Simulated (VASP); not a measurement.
```
Si
1.0
    0.00000     2.52391     2.52391
    2.52391     0.00000     2.52391
    2.52391     2.52391     0.00000
Si
2
Direct
  0.00000   0.00000   0.00000
  0.25000   0.25000   0.25000
```

Method: LDA (Ceperley-Alder, Perdew-Zunger), VASP's LDA PAW potentials (set 64) (plane waves; VASP 6.6.1). Run with 500 eV cut-off, 12×12×12 Γ-centred mesh, first-order Methfessel-Paxton smearing of 0.10 eV, potentials Si.

Energy and stress use the plane-wave basis of the starting cell.

Q: The ions, cell shape and volume at an external pressure of 45.0 GPa are relaxed. Predict the relaxed structure.

A: 
```
Si
1.0
    0.00000     2.46979     2.46979
    2.46979     0.00000     2.46979
    2.46979     2.46979     0.00000
Si
2
Direct
  0.00000   0.00000   0.00000
  0.25000   0.25000   0.25000
```
Space group Fd-3m (227), at a tolerance of 0.03 Å.

Q: How do energy and volume change from the first to the last step?

A: The energy (σ→0) changes by +234.5 meV/atom and the volume by -6.3 %, in 4 ionic steps.

| step | E(σ→0) (eV) | max force (eV/Å) | pressure (GPa) | volume (Å³) |
|---|---|---|---|---|
| 1 | -11.3457 | 0.000 | 29.99 | 32.16 |
| 2 | -8.9640 | 0.000 | 97.28 | 25.64 |
| 3 | -10.9053 | 0.000 | 44.04 | 30.23 |
| 4 | -10.8768 | 0.000 | 44.89 | 30.13 |

The compound is Si in the diamond structure. This run relaxes it under an external pressure of 45 GPa, where the diamond structure is hypothetical: real silicon turns into denser, metallic phases at much lower pressure. Symmetry was kept, so distortions that lower it aren't found.
